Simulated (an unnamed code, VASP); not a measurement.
**SnTe in two plane-wave programs**

One calculation is typed for both programs; each brings its own data sets. How far apart do they land? The cell is taken from a series of runs on this material, whose earlier steps may have relaxed, scaled, displaced or heated it; both programs get it as it stands.

Program: the unnamed code. Level of theory: plane waves, with VASP 6.6.1 beside it; HSE06. Results are calculated unless marked as measured.

### Step 1. The starting structure

The cell holds 4 atoms: 2 Sn and 2 Te. Cell: a = 4.559 Å, b = 4.562 Å, c = 29.500 Å, α = 90.0°, β = 90.0°, γ = 90.0°. Vacuum lies along c.

Structure file:

```
Sn Te
1.0
     4.55945    0.00000    0.00000
     0.00000    4.56168    0.00000
     0.00000    0.00000   29.50000
Sn Te
2 2
Direct
  0.05531 0.00000 0.54522
  0.55531 0.50000 0.45478
  0.54469 0.50000 0.55352
  0.04469 0.00000 0.44648
```

### Step 2. VASP: single point, HSE06

A single point takes one fixed geometry, so differences don't come from the geometry; what else differs is listed under the comparison.

Lines of VASP's logs that name or quote its potential files are left out.

The run reads the wave functions of an earlier VASP run, which isn't shown here.

INCAR

```
SYSTEM = SnTe
PREC = Accurate
ENCUT = 400
EDIFF = 1E-06
NELM = 100
ISMEAR = 0
SIGMA = 0.01
LREAL = .FALSE.
ALGO = Normal
LHFCALC = .TRUE.
AEXX = 0.25
GGA = PE
HFSCREEN = 0.208
LASPH = .TRUE.
NBANDS = 26
PRECFOCK = Fast
LORBIT = 11
LWAVE = .FALSE.
LCHARG = .FALSE.
KPAR = 2
NCORE = 4
ISIF = 2
LDIPOL = .TRUE.
IDIPOL = 3
DIPOL = 0.5 0.5 0.5
LVHAR = .TRUE.
```

POSCAR

```
SnTe
1.0
    4.5594486497      0.0000000000      0.0000000000
    0.0000000000      4.5616783254      0.0000000000
    0.0000000000      0.0000000000     29.5000000000
Sn Te
2 2
Direct
    0.0553144511      0.0000000000      0.5452180727
    0.5553144511      0.5000000000      0.4547819273
    0.5446855489      0.5000000000      0.5535172982
    0.0446855489      0.0000000000      0.4464827018
```

KPOINTS

```
Automatic mesh
0
Gamma
4 4 1
0 0 0
```

Potentials, in the order of the species: Sn_d and Te (PBE family, release 64).

Command:

```sh
mpirun -np 8 vasp_std
```

Numbers of over 12 decimals in the logs are rounded to 6 here.

Log:

```text
[banner, memory and clock lines left out]
running    8 mpi-ranks, on    1 nodes
 distrk:  each k-point on    4 cores,    2 groups
 distr:  one band on    4 cores,    1 groups

 POSCAR found type information on POSCAR SnTe
 POSCAR found :  2 types and       4 ions
 LDA part: xc-table for (Slater+PW92), standard interpolation
 found WAVECAR, reading the header
 POSCAR, INCAR and KPOINTS ok, starting setup
 FFT: planning ... GRIDC
 FFT: planning ... GRID_SOFT
 FFT: planning ... GRID
 reading WAVECAR
 the WAVECAR file was read successfully
 initial charge from wavefunction
 entering main loop
       N       E                     dE             d eps       ncg     rms          rms(c)
DAV:   1    -0.178110129491E+02   -0.17811E+02   -0.22744E+00   470   0.997E+00    0.138E+01
DAV:   2    -0.178274543855E+02   -0.16441E-01   -0.84389E-02   650   0.178E+00    0.916E+00
DAV:   3    -0.178247782706E+02    0.26761E-02   -0.57083E-03   658   0.427E-01    0.568E+00
DAV:   4    -0.178243683722E+02    0.40990E-03   -0.20397E-03   556   0.227E-01    0.345E+00
DAV:   5    -0.178243191247E+02    0.49248E-04   -0.29795E-04   600   0.114E-01    0.208E+00
DAV:   6    -0.178242786368E+02    0.40488E-04   -0.38084E-05   548   0.502E-02    0.125E+00
DAV:   7    -0.178242680445E+02    0.10592E-04   -0.18929E-05   456   0.258E-02    0.746E-01
DAV:   8    -0.178242681357E+02   -0.91221E-07   -0.58028E-06   432   0.132E-02
   1 F= -.17824268E+02 E0= -.17824268E+02  d E =-.591556E-18
```

OUTCAR, selected parts (step 2):

```text
ion  position               nearest neighbor table
   1  0.055  0.000  0.545-   4 2.91   3 3.20   3 3.20   3 3.27   3 3.27
   2  0.555  0.500  0.455-   3 2.91   4 3.20   4 3.20   4 3.27   4 3.27
   3  0.545  0.500  0.554-   2 2.91   1 3.20   1 3.20   1 3.27   1 3.27
   4  0.045  0.000  0.446-   1 2.91   2 3.20   2 3.20   2 3.27   2 3.27

  LATTYP: Found a simple orthorhombic cell.
 ALAT       =     4.5594486497
 B/A-ratio  =     1.0004890231
 C/A-ratio  =     6.4700805440

 Subroutine GETGRP returns: Found  4 space group operations
 (whereof  2 operations were pure point group operations)

The static configuration has the point symmetry C_1h.
 The point group associated with its full space group is C_2v.

 Found      9 irreducible k-points:

   k-points           NKPTS =      9   k-points in BZ     NKDIM =     16   number of bands    NBANDS=     26

   dimension x,y,z NGX =    30 NGY =   30 NGZ =  192
   dimension x,y,z NGXF=    60 NGYF=   60 NGZF=  384

   ENCUT  =  400.0 eV  29.40 Ry    5.42 a.u.   7.44  7.44 48.11*2*pi/ulx,y,z

   NELECT =      40.0000    total number of electrons

 k-points in reciprocal lattice and weights: Automatic mesh
   0.00000000  0.00000000  0.00000000       0.062
   0.25000000  0.00000000  0.00000000       0.125
   0.50000000  0.00000000  0.00000000       0.062
   0.00000000  0.25000000  0.00000000       0.125
   0.25000000  0.25000000  0.00000000       0.250
   0.50000000  0.25000000  0.00000000       0.125
   0.00000000  0.50000000  0.00000000       0.062
   0.25000000  0.50000000  0.00000000       0.125
   0.50000000  0.50000000  0.00000000       0.062

  exchange ACFDT corr.  =         0.00000000  see jH, gK, PRB 81, 115126

 dipolmoment           0.000000      0.000000     -0.000000 electrons x Angstroem

 average (electrostatic) potential at core
       1-103.1978       2-103.1978       3 -92.3870       4 -92.3870

 E-fermi :  -2.5330

 k-point     1 :       0.0000    0.0000    0.0000
  band No.  band energies     occupation
    ...
     16      -5.5868      2.00000
     17      -5.5748      2.00000
     18      -4.3224      2.00000
     19      -4.3086      2.00000
     20      -3.4365      2.00000
     21      -0.3708      0.00000
     22       1.1142      0.00000
     23       1.7679      0.00000
     24       2.0274      0.00000
     25       2.0598      0.00000
    ...

 k-point     2 :       0.2500    0.0000    0.0000
  band No.  band energies     occupation
    ...
     16      -5.0786      2.00000
     17      -4.7419      2.00000
     18      -3.9400      2.00000
     19      -3.6025      2.00000
     20      -2.9727      2.00000
     21      -0.4248      0.00000
     22       0.0449      0.00000
     23       0.1377      0.00000
     24       1.1540      0.00000
     25       1.3016      0.00000
    ...

 k-point     3 :       0.5000    0.0000    0.0000
  band No.  band energies     occupation
    ...
     16      -5.0383      2.00000
     17      -3.9168      2.00000
     18      -3.9168      2.00000
     19      -2.5954      2.00000
     20      -2.5954      2.00000
     21      -0.7767      0.00000
     22      -0.7767      0.00000
     23      -0.7684      0.00000
     24      -0.7684      0.00000
     25       0.3662      0.00000
    ...

  Total       -0.8002527     -0.8434342     -1.2124031      0.0000000      0.0000000      0.0000000
  in kB       -2.0896749     -2.2024333     -3.1659103      0.0000000      0.0000000      0.0000000
  external PRESSURE =      -2.4860062 kB  Pullay stress =       0.0000000 kB

  energy-cutoff  :      400.00
  volume of cell :      613.56
      direct lattice vectors                 reciprocal lattice vectors
     4.559448650  0.000000000  0.000000000     0.219324764  0.000000000  0.000000000
     0.000000000  4.561678325  0.000000000     0.000000000  0.219217562  0.000000000
     0.000000000  0.000000000 29.500000000     0.000000000  0.000000000  0.033898305

 POSITION                                       TOTAL-FORCE (eV/Angst)
 -----------------------------------------------------------------------------------
      0.25220      0.00000     16.08393         0.033961      0.000000     -0.171701
      2.53193      2.28084     13.41607         0.033961      0.000000      0.171701
      2.48347      2.28084     16.32876        -0.033961      0.000000     -0.228198
      0.20374      0.00000     13.17124        -0.033961      0.000000      0.228198
 -----------------------------------------------------------------------------------
    total drift:                               -0.003271     -0.000000      0.000008

  FREE ENERGIE OF THE ION-ELECTRON SYSTEM (eV)
  ---------------------------------------------------
  free  energy   TOTEN  =       -17.8242681357 eV

  energy  without entropy=      -17.8242681357  energy(sigma->0) =      -17.82426814

 vacuum level on the upper side and lower side of the slab         2.183         2.183

 total charge
# of ion       s       p       d       tot
------------------------------------------
    1        1.403   0.710   9.979  12.092
    2        1.403   0.710   9.979  12.092
    3        1.344   2.107   0.023   3.474
    4        1.344   2.107   0.023   3.474
--------------------------------------------------
tot          5.494   5.635  20.003  31.133

[... 3 further parts left out ...]
```

(Continued in part 2 of 2.)

[Lines on the potential files, build, host, timing and source positions are cut from VASP's logs without a mark.]

[Logs are printed without paths, hosts, clocks, repeated set-up lines and the standing remarks that a program may print on its own settings, such as how far it seeks lower states.]

[Hosts, paths, dates, database ids (printed as entryN), source tags and the programs' standing remarks are cut or masked in the printed files.]

[VASP runs that did not converge can be left out without a line of their own.]
